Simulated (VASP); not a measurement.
Computed with LDA (Ceperley-Alder, Perdew-Zunger), VASP's LDA PAW potentials (set 64) (plane waves; VASP).

VASP ran on this input.

**POSCAR**
```
IrO2
1
    4.3018935675     0.0000000000     0.0000000000
   -0.0000000000     4.3018935675     0.0000000000
    0.0000000000     0.0000000000     3.1091390489
Ir O
2 4
Direct
  1.0000000000   1.0000000000   1.0000000000
  0.5000000000   0.5000000000   0.5000000000
  0.3104699697   0.3104699697   1.0000000000
  0.8104699697   0.1895300303   0.5000000000
  0.1895300303   0.8104699697   0.5000000000
  0.6895300303   0.6895300303   0.0000000000
```

File KPOINTS:
```
Regular mesh
0
Gamma
  7 7 10
0 0 0
```

INCAR:
```
SYSTEM = IrO2
PREC = Accurate; ENCUT = 620; LREAL = .FALSE.
LASPH = .TRUE.
EDIFF = 1E-6; NELM = 100; ALGO = Normal
LMAXMIX = 6
ISMEAR = 1; SIGMA = 0.1
IBRION = 2; NSW = 40; ISIF = 3
EDIFFG = -0.02; PSTRESS = 300
LWAVE = .FALSE.; LCHARG = .FALSE.
```

POTCAR, in this order: Ir O (LDA.64 set). Program: vasp_std.

The resulting files:

File OSZICAR:
```
       N       E                     dE             d eps       ncg     rms          rms(c)
DAV:   1     0.555588522381E+03    0.55559E+03   -0.24026E+04  3000   0.196E+03
DAV:   2     0.160674884413E+02   -0.53952E+03   -0.52876E+03  3053   0.531E+02
DAV:   3    -0.531203233620E+02   -0.69188E+02   -0.67314E+02  4516   0.186E+02
DAV:   4    -0.559692957373E+02   -0.28490E+01   -0.28231E+01  3608   0.368E+01
DAV:   5    -0.560490923900E+02   -0.79797E-01   -0.79730E-01  3975   0.636E+00    0.655E+01
DAV:   6    -0.490075965042E+02    0.70415E+01   -0.43190E+01  4524   0.623E+01    0.272E+01
DAV:   7    -0.485529532239E+02    0.45464E+00   -0.44059E+00  4576   0.259E+01    0.180E+01
DAV:   8    -0.483913800803E+02    0.16157E+00   -0.34742E-01  4856   0.729E+00    0.760E-01
DAV:   9    -0.483898537034E+02    0.15264E-02   -0.30315E-02  3582   0.125E+00    0.217E-01
DAV:  10    -0.483896321172E+02    0.22159E-03   -0.19723E-03  4067   0.576E-01    0.130E-01
DAV:  11    -0.483896051960E+02    0.26921E-04   -0.36680E-04  4652   0.195E-01    0.522E-02
DAV:  12    -0.483895974169E+02    0.77791E-05   -0.27740E-05  4112   0.469E-02    0.143E-02
DAV:  13    -0.483895971185E+02    0.29831E-06   -0.52833E-06  3226   0.174E-02
   1 F= -.37615767E+02 E0= -.37615699E+02  d E =-.376158E+02
```

OUTCAR:
```
------------------------ aborting loop because EDIFF is reached ----------------------------------------
  FORCE on cell =-STRESS in cart. coord.  units (eV):
  Direction    XX          YY          ZZ          XY          YZ          ZX
  --------------------------------------------------------------------------------------
  Total       10.7878224     10.7878224     10.7760058      0.0000000      0.0000000      0.0000000
  in kB      300.3896059    300.3896059    300.0605698      0.0000000      0.0000000      0.0000000
  external PRESSURE =       0.2799272 kB  Pullay stress =     300.0000000 kB
  volume of cell :       57.54
      direct lattice vectors                 reciprocal lattice vectors
     4.301893567  0.000000000  0.000000000     0.232455774  0.000000000  0.000000000
     0.000000000  4.301893567  0.000000000     0.000000000  0.232455774  0.000000000
     0.000000000  0.000000000  3.109139049     0.000000000  0.000000000  0.321632447
  FREE ENERGIE OF THE ION-ELECTRON SYSTEM (eV)
  ---------------------------------------------------
  free  energy   TOTEN  =       -48.3895971185 eV

  energy  without entropy=      -48.3893948371  energy(sigma->0) =      -48.38952969
  enthalpy is  TOTEN    =       -37.6157665779 eV   P V=       10.7738305407

 reached required accuracy - stopping structural energy minimisation
```
(Selected blocks of OUTCAR.)

The compound is IrO2 in the rutile structure. It was relaxed first under an external pressure of 30 GPa.
